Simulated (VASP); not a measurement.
RuSi (B20) relaxed at rising pressure, in one space group throughout; other phases were not tried. The pressures are those reached. All values below come from PBE GGA, VASP's PBE PAW potentials (set 64) (plane waves; VASP).

```tsv
P (GPa)	V (Å³/atom)	k-mesh
0.00	13.271	5×5×5
4.93	12.981	5×5×5
10.07	12.713	5×5×5
20.00	12.276	5×5×5
29.93	11.914	5×5×5
```

Problem. Fit an equation of state and predict the volume at 44.96 GPa.

Solution. Least squares on the third-order Birch-Murnaghan form, P = (3B0/2)(y⁷ − y⁵)[1 + (3/4)(B′ − 4)(y² − 1)] with y = (V0/V)^(1/3), gives V0 = 13.272 Å³/atom, B0 = 210 GPa and B′ = 5.2, and so 11.462 Å³/atom. The run gave 11.460 Å³/atom, -0.0 % from the fit.

Pressures at which the relaxation failed are left out.

The compound is RuSi in the B20 structure.
